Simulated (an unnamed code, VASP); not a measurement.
## Ba3Y: VASP beside the unnamed code

The input INCAR:

```
PREC     = Accurate       # precision mode
ENCUT    = 520            # plane-wave cutoff, eV
EDIFF    = 1E-6           # SCF threshold, eV
ISMEAR   = -1             # smearing method
SIGMA    = 0.1237         # smearing width, eV
LREAL    = F              # projectors in reciprocal space
LASPH    = T              # aspherical terms in the spheres
NELM     = 60             # most SCF steps
ALGO     = Normal         # electronic algorithm
ISIF     = 2              # what is computed and relaxed
LWAVE    = F              # write WAVECAR
LCHARG   = F              # write CHGCAR
GGA      = PE             # functional
NBANDS   = 28             # bands
```

The input KPOINTS:

```
regular mesh
0
Gamma
  7 7 7
```

The input POSCAR:

```
Ba3Y
1.0
    5.1479670000      0.0000000000      0.0000000000
    0.0000000000      5.1479670000      0.0000000000
    0.0000000000      0.0000000000      5.1479670000
Ba Y
3 1
Direct
    0.0000000000      0.5000000000      0.5000000000
    0.5000000000      0.0000000000      0.5000000000
    0.5000000000      0.5000000000      0.0000000000
    0.0000000000      0.0000000000      0.0000000000
```

Input for the unnamed code:

```yaml
crystal:
  lattice:
    - [5.147967, 0.0, 0.0]
    - [0.0, 5.147967, 0.0]
    - [0.0, 0.0, 5.147967]
  atoms:
    - { symbol: Ba, position: [0.0, 0.5, 0.5] }
    - { symbol: Ba, position: [0.5, 0.0, 0.5] }
    - { symbol: Ba, position: [0.5, 0.5, 0.0] }
    - { symbol: "Y", position: [0.0, 0.0, 0.0] }
  symmetry: { tolerance: 0.0003 }
kpoints:
  mp_grid: { grid: [7, 7, 7], shift: [0, 0, 0] }
  band_path:
    path:
      - [0.0, 0.0, 0.0]
      - [0.0, 0.5, 0.0]
      - [0.5, 0.5, 0.0]
      - [0.0, 0.0, 0.0]
      - [0.5, 0.5, 0.5]
      - [0.0, 0.5, 0.0]
      - [0.5, 0.5, 0.5]
      - [0.5, 0.5, 0.0]
    npoints: 8
magnetization:
  spin_polarized: false
scf:
  occupations: { method: fermi_dirac, width: 0.1237 }
  lower_state_search: "off"
  max_iter: 200
hamiltonian:
  pseudopotentials: { kind: paw }
  xc: pbe
basis:
  ecutwfc: 420
  fft_grid_basis: typed
output:
  forces: true
  stress: true
  eigenvalues: true
  bader: true
  populations: true
  elf: true
  write_potential: true
  volumetric_format: npy
  dos:
    e_range: [-12, 8]
    de: 0.05
    projected: { site_lists: { Ba: [Ba], "Y": ["Y"] } }
checkpoint:
  read: saved_state
```

Alike in both runs: task single point; functional PBE; k mesh 7 × 7 × 7; occupations fermi-dirac, width 0.1237 eV; no spin polarisation.

|  | VASP | unnamed code |
| --- | --- | --- |
| version | VASP 6.6.1 | unnamed code |
| potentials or method | VASP PAW PBE potentials, release 64 (Ba_sv, Y_sv) | PAW plane waves |
| plane-wave cutoff (eV) | 520 | 420 |
| valence electrons in the cell | 41 | 41 |

The unnamed code gave:

- pressure (GPa): 8.6

Q: Estimate VASP's values.

A: Pressure (GPa): 9.5.

The functional is the same, so the differences come from potentials, cutoffs and numerics.

The runs have no spin-orbit coupling, so splittings on Ba are missing.
